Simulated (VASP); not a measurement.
All values below come from PBE GGA, VASP's PBE PAW potentials (set 64) (plane waves; VASP).

A VASP calculation is set up with these files.

### KPOINTS
```
K-points
0
Gamma
 3 3 1
0 0 0
```

### POSCAR
```
CdSe(110) slab
1.0
  7.6122514660   0.0000000000   0.0000000000
  0.0000000000   7.1547723670   0.0000000000
  0.0000000000   0.0000000000  26.3185103678
Cd Se
10 10
Cart
  1.2687111151   0.0000000000   8.7643271376
  6.3435403509   3.5773861835   8.7643271376
  5.0748368481   0.0000000000  10.9617911607
  2.5374146179   3.5773861835  10.9617911607
  1.2687111151   0.0000000000  13.1592551839
  6.3435403509   3.5773861835  13.1592551839
  5.0748368481   0.0000000000  15.3567192071
  2.5374146179   3.5773861835  15.3567192071
  1.2687111151   0.0000000000  17.5541832302
  6.3435403509   3.5773861835  17.5541832302
  1.2687111151   2.6901944100   8.7643271376
  6.3435403509   6.2675805935   8.7643271376
  5.0748368481   2.6901944100  10.9617911607
  2.5374146179   6.2675805935  10.9617911607
  1.2687111151   2.6901944100  13.1592551839
  6.3435403509   6.2675805935  13.1592551839
  5.0748368481   2.6901944100  15.3567192071
  2.5374146179   6.2675805935  15.3567192071
  1.2687111151   2.6901944100  17.5541832302
  6.3435403509   6.2675805935  17.5541832302
```

### INCAR
```
ISMEAR  =  0
ENCUT  =  400
NELMIN  =  4
LASPH  =  .TRUE.   ! aspherical one-centre terms
NELM  =  100   ! most electronic steps
IDIPOL  =  3
EDIFF  =  1E-5   ! SCF stop (eV)
LREAL  =  Auto
SYSTEM  =  CdSe(110) slab
PREC  =  Normal
LDIPOL  =  .TRUE.
IBRION  =  2   ! conjugate gradients
SIGMA  =  0.05   ! width (eV)
LWAVE  =  .TRUE.
ISIF  =  2   ! forces and stress, cell fixed
EDIFFG  =  -0.03
NSW  =  50
LMAXMIX  =  4   ! l cut-off of mixed one-centre charges
DIPOL  =  0.5 0.5 0.5
GGA  =  PE   ! PBE
LCHARG  =  .FALSE.
ALGO  =  Normal   ! blocked Davidson
```

POTCAR, in this order: Cd Se (PBE.64 set). Program: vasp_std.

What VASP printed:

### OSZICAR
```
...
DAV:   4    -0.532769419983E+02    0.11758E-03   -0.22387E-04   972   0.949E-02    0.567E-02
DAV:   5    -0.532769410846E+02    0.91369E-06   -0.18463E-04   992   0.531E-02    0.185E-02
DAV:   6    -0.532769448510E+02   -0.37663E-05   -0.45483E-05   752   0.273E-02
   9 F= -.53276945E+02 E0= -.53276945E+02  d E =-.111770E+00
       N       E                     dE             d eps       ncg     rms          rms(c)
DAV:   1    -0.532769103771E+02    0.30708E-04   -0.69533E-02   880   0.763E-01    0.536E-02
DAV:   2    -0.532769697893E+02   -0.59412E-04   -0.73137E-04   960   0.796E-02    0.147E-02
DAV:   3    -0.532769700380E+02   -0.24868E-06   -0.98548E-06   552   0.115E-02    0.101E-02
DAV:   4    -0.532769710550E+02   -0.10170E-05   -0.33297E-06   552   0.102E-02
  10 F= -.53276971E+02 E0= -.53276971E+02  d E =-.111797E+00
       N       E                     dE             d eps       ncg     rms          rms(c)
DAV:   1    -0.532837972658E+02   -0.68272E-02   -0.65954E+00   864   0.740E+00    0.458E-01
DAV:   2    -0.532897994452E+02   -0.60022E-02   -0.68974E-02   952   0.757E-01    0.169E-01
DAV:   3    -0.532897061909E+02    0.93254E-04   -0.79172E-04   992   0.900E-02    0.122E-01
DAV:   4    -0.532896633787E+02    0.42812E-04   -0.31794E-04   964   0.491E-02    0.325E-02
DAV:   5    -0.532896716539E+02   -0.82752E-05   -0.52487E-05   772   0.222E-02
  11 F= -.53289672E+02 E0= -.53289672E+02  d E =-.127006E-01
       N       E                     dE             d eps       ncg     rms          rms(c)
DAV:   1    -0.532701945056E+02    0.19469E-01   -0.36176E+01   864   0.174E+01    0.112E+00
DAV:   2    -0.533033400260E+02   -0.33146E-01   -0.38047E-01   956   0.181E+00    0.395E-01
DAV:   3    -0.533028251248E+02    0.51490E-03   -0.43177E-03   992   0.213E-01    0.287E-01
DAV:   4    -0.533025679656E+02    0.25716E-03   -0.17276E-03   972   0.113E-01    0.731E-02
DAV:   5    -0.533026041702E+02   -0.36205E-04   -0.27855E-04   892   0.501E-02    0.240E-02
DAV:   6    -0.533026018792E+02    0.22909E-05   -0.20581E-05   752   0.113E-02
  12 F= -.53302602E+02 E0= -.53302602E+02  d E =-.256308E-01
       N       E                     dE             d eps       ncg     rms          rms(c)
DAV:   1    -0.533062389865E+02   -0.36348E-02   -0.87254E+00   864   0.848E+00    0.408E-01
DAV:   2    -0.533125594375E+02   -0.63205E-02   -0.72808E-02   968   0.806E-01    0.170E-01
DAV:   3    -0.533124657689E+02    0.93669E-04   -0.10748E-03   992   0.104E-01    0.121E-01
DAV:   4    -0.533123874675E+02    0.78301E-04   -0.22771E-04   960   0.521E-02    0.515E-02
DAV:   5    -0.533123898941E+02   -0.24266E-05   -0.88029E-05   968   0.295E-02
  13 F= -.53312390E+02 E0= -.53312390E+02  d E =-.978801E-02
       N       E                     dE             d eps       ncg     rms          rms(c)
DAV:   1    -0.532913800757E+02    0.21007E-01   -0.46793E+01   864   0.197E+01    0.973E-01
DAV:   2    -0.533255956462E+02   -0.34216E-01   -0.39253E-01   968   0.191E+00    0.396E-01
DAV:   3    -0.533250455291E+02    0.55012E-03   -0.56270E-03   988   0.246E-01    0.282E-01
DAV:   4    -0.533246014400E+02    0.44409E-03   -0.11633E-03   964   0.116E-01    0.124E-01
DAV:   5    -0.533246002203E+02    0.12198E-05   -0.48689E-04   980   0.686E-02    0.338E-02
DAV:   6    -0.533246025862E+02   -0.23659E-05   -0.85383E-05   824   0.256E-02
  14 F= -.53324603E+02 E0= -.53324603E+02  d E =-.220007E-01
       N       E                     dE             d eps       ncg     rms          rms(c)
DAV:   1    -0.533199373107E+02    0.46629E-02   -0.76549E+00   864   0.794E+00    0.385E-01
DAV:   2    -0.533254562131E+02   -0.55189E-02   -0.63782E-02   976   0.750E-01    0.158E-01
DAV:   3    -0.533253775948E+02    0.78618E-04   -0.91162E-04   992   0.962E-02    0.114E-01
DAV:   4    -0.533253134343E+02    0.64160E-04   -0.22336E-04   968   0.520E-02    0.446E-02
DAV:   5    -0.533253181370E+02   -0.47027E-05   -0.69333E-05   968   0.262E-02
  15 F= -.53325318E+02 E0= -.53325318E+02  d E =-.227163E-01
       N       E                     dE             d eps       ncg     rms          rms(c)
DAV:   1    -0.533190983367E+02    0.62151E-02   -0.15077E+01   864   0.113E+01    0.707E-01
DAV:   2    -0.533342752654E+02   -0.15177E-01   -0.17051E-01   928   0.118E+00    0.252E-01
DAV:   3    -0.533340277016E+02    0.24756E-03   -0.20133E-03   992   0.150E-01    0.187E-01
DAV:   4    -0.533338694327E+02    0.15827E-03   -0.76170E-04   984   0.970E-02    0.518E-02
DAV:   5    -0.533338924772E+02   -0.23044E-04   -0.18514E-04   928   0.552E-02    0.190E-02
DAV:   6    -0.533338934516E+02   -0.97436E-06   -0.56215E-06   608   0.733E-03
  16 F= -.53333893E+02 E0= -.53333893E+02  d E =-.857531E-02
       N       E                     dE             d eps       ncg     rms          rms(c)
DAV:   1    -0.533221196623E+02    0.11773E-01   -0.14573E+01   864   0.111E+01    0.697E-01
DAV:   2    -0.533367958198E+02   -0.14676E-01   -0.16483E-01   912   0.117E+00    0.250E-01
DAV:   3    -0.533365493009E+02    0.24652E-03   -0.19435E-03   992   0.147E-01    0.186E-01
DAV:   4    -0.533363895199E+02    0.15978E-03   -0.75922E-04   980   0.968E-02    0.504E-02
DAV:   5    -0.533364117699E+02   -0.22250E-04   -0.18292E-04   932   0.550E-02    0.188E-02
DAV:   6    -0.533364127767E+02   -0.10069E-05   -0.55160E-06   592   0.727E-03
  17 F= -.53336413E+02 E0= -.53336413E+02  d E =-.110946E-01
       N       E                     dE             d eps       ncg     rms          rms(c)
DAV:   1    -0.533360328574E+02    0.37891E-03   -0.53382E-01   864   0.213E+00    0.124E-01
DAV:   2    -0.533365597006E+02   -0.52684E-03   -0.59132E-03   924   0.220E-01    0.496E-02
DAV:   3    -0.533365507047E+02    0.89960E-05   -0.70761E-05   992   0.279E-02    0.364E-02
DAV:   4    -0.533365449535E+02    0.57512E-05   -0.25301E-05   712   0.181E-02
  18 F= -.53336545E+02 E0= -.53336545E+02  d E =-.112268E-01
       N       E                     dE             d eps       ncg     rms          rms(c)
DAV:   1    -0.533350184210E+02    0.15323E-02   -0.94796E+00   864   0.873E+00    0.401E-01
DAV:   2    -0.533412285166E+02   -0.62101E-02   -0.70320E-02   968   0.811E-01    0.154E-01
DAV:   3    -0.533411523617E+02    0.76155E-04   -0.84296E-04  1000   0.966E-02    0.108E-01
DAV:   4    -0.533410909616E+02    0.61400E-04   -0.22985E-04   984   0.433E-02    0.297E-02
DAV:   5    -0.533410957378E+02   -0.47763E-05   -0.34576E-05   808   0.180E-02
  19 F= -.53341096E+02 E0= -.53341096E+02  d E =-.455078E-02
       N       E                     dE             d eps       ncg     rms          rms(c)
DAV:   1    -0.533365417863E+02    0.45492E-02   -0.86480E+00   864   0.834E+00    0.389E-01
DAV:   2    -0.533421990859E+02   -0.56573E-02   -0.64418E-02   968   0.775E-01    0.145E-01
DAV:   3    -0.533421350378E+02    0.64048E-04   -0.77391E-04  1000   0.923E-02    0.101E-01
DAV:   4    -0.533420847296E+02    0.50308E-04   -0.20487E-04   976   0.407E-02    0.275E-02
DAV:   5    -0.533420904136E+02   -0.56840E-05   -0.30186E-05   788   0.168E-02
  20 F= -.53342090E+02 E0= -.53342090E+02  d E =-.554546E-02
       N       E                     dE             d eps       ncg     rms          rms(c)
DAV:   1    -0.533404954776E+02    0.15893E-02   -0.60951E+00   864   0.672E+00    0.289E-01
DAV:   2    -0.533441528230E+02   -0.36573E-02   -0.41280E-02   976   0.607E-01    0.108E-01
DAV:   3    -0.533441124831E+02    0.40340E-04   -0.48696E-04   992   0.717E-02    0.759E-02
DAV:   4    -0.533440859752E+02    0.26508E-04   -0.11790E-04   972   0.301E-02    0.226E-02
DAV:   5    -0.533440907587E+02   -0.47835E-05   -0.15306E-05   648   0.117E-02
  21 F= -.53344091E+02 E0= -.53344091E+02  d E =-.200035E-02
```

OUTCAR:
```
------------------------ aborting loop because EDIFF is reached ----------------------------------------
  FORCE on cell =-STRESS in cart. coord.  units (eV):
  Direction    XX          YY          ZZ          XY          YZ          ZX
  --------------------------------------------------------------------------------------
  Total       -2.3292849     -1.9008545     -0.7547941      0.0000000      0.0000000      0.0000000
  in kB       -2.6035322     -2.1246588     -0.8436626      0.0000000      0.0000000      0.0000000
  external PRESSURE =      -1.8572845 kB  Pullay stress =       0.0000000 kB
  volume of cell :     1433.41
      direct lattice vectors                 reciprocal lattice vectors
     7.612251466  0.000000000  0.000000000     0.131367179  0.000000000  0.000000000
     0.000000000  7.154772367  0.000000000     0.000000000  0.139766851  0.000000000
     0.000000000  0.000000000 26.318510368     0.000000000  0.000000000  0.037996071
 POSITION                                       TOTAL-FORCE (eV/Angst)
 -----------------------------------------------------------------------------------
      0.86744      0.22834      9.28764        -0.017448      0.012670      0.015322
      6.74481      3.80572      9.28764         0.017448      0.012670      0.015322
      5.11773      7.05584     10.89921        -0.014486      0.006165     -0.022389
      2.49452      3.47845     10.89921         0.014486      0.006165     -0.022389
      1.28790      7.09328     13.15926         0.009547     -0.012944      0.000000
      6.32435      3.51590     13.15926        -0.009547     -0.012944      0.000000
      5.11773      7.05584     15.41930        -0.014486      0.006165      0.022389
      2.49452      3.47845     15.41930         0.014486      0.006165      0.022389
      0.86744      0.22834     17.03087        -0.017448      0.012670     -0.015322
      6.74481      3.80572     17.03087         0.017448      0.012670     -0.015322
      1.38349      2.68859      8.61711        -0.002253     -0.012858      0.002916
      6.22876      6.26597      8.61711         0.002253     -0.012858      0.002916
      5.06672      2.61911     10.96778        -0.009754      0.004108     -0.022324
      2.54554      6.19649     10.96778         0.009754      0.004108     -0.022324
      1.27193      2.63827     13.15926         0.007935     -0.007227      0.000000
      6.34033      6.21565     13.15926        -0.007935     -0.007227      0.000000
      5.06672      2.61911     15.35073        -0.009754      0.004108      0.022324
      2.54554      6.19649     15.35073         0.009754      0.004108      0.022324
      1.38349      2.68859     17.70140        -0.002253     -0.012858     -0.002916
      6.22876      6.26597     17.70140         0.002253     -0.012858     -0.002916
 -----------------------------------------------------------------------------------
    total drift:                               -0.000000      0.030118      0.000015
  FREE ENERGIE OF THE ION-ELECTRON SYSTEM (eV)
  ---------------------------------------------------
  free  energy   TOTEN  =       -53.3440907587 eV

  energy  without entropy=      -53.3440907587  energy(sigma->0) =      -53.34409076

 reached required accuracy - stopping structural energy minimisation
```
(Selected blocks of OUTCAR.)

### CONTCAR
```
CdSe(110) slab
   1.00000000000000
     7.6122514660000000    0.0000000000000000    0.0000000000000000
     0.0000000000000000    7.1547723669999996    0.0000000000000000
     0.0000000000000000    0.0000000000000000   26.3185103677999983
  Cd              Se
    10    10
Direct
     0.1139526845361006    0.0319141124090304    0.3528937027406991
     0.8860473154638994    0.5319141124090304    0.3528937027406991
     0.6723016182450651    0.9861725744638230    0.4141271487903398
     0.3276983817549350    0.4861725744638229    0.4141271487903398
     0.1691882395041506    0.9914060442049352    0.5000000000000000
     0.8308117604958495    0.4914060442049352    0.5000000000000000
     0.6723016182450651    0.9861725744638230    0.5858728512096602
     0.3276983817549350    0.4861725744638229    0.5858728512096602
     0.1139526845361006    0.0319141124090304    0.6471062972593008
     0.8860473154638994    0.5319141124090304    0.6471062972593008
     0.1817455172613018    0.3757751206492755    0.3274163398274741
     0.8182544827386982    0.8757751206492757    0.3274163398274741
     0.6656000821034417    0.3660641123148348    0.4167326107120510
     0.3343999178965583    0.8660641123148350    0.4167326107120510
     0.1670893309080643    0.3687421161211258    0.5000000000000000
     0.8329106690919359    0.8687421161211260    0.5000000000000000
     0.6656000821034417    0.3660641123148348    0.5832673892879489
     0.3343999178965583    0.8660641123148350    0.5832673892879489
     0.1817455172613018    0.3757751206492755    0.6725836601725258
     0.8182544827386982    0.8757751206492757    0.6725836601725258
```

The cell is a thin slab with vacuum, built from CdSe (wurtzite): (110) face.
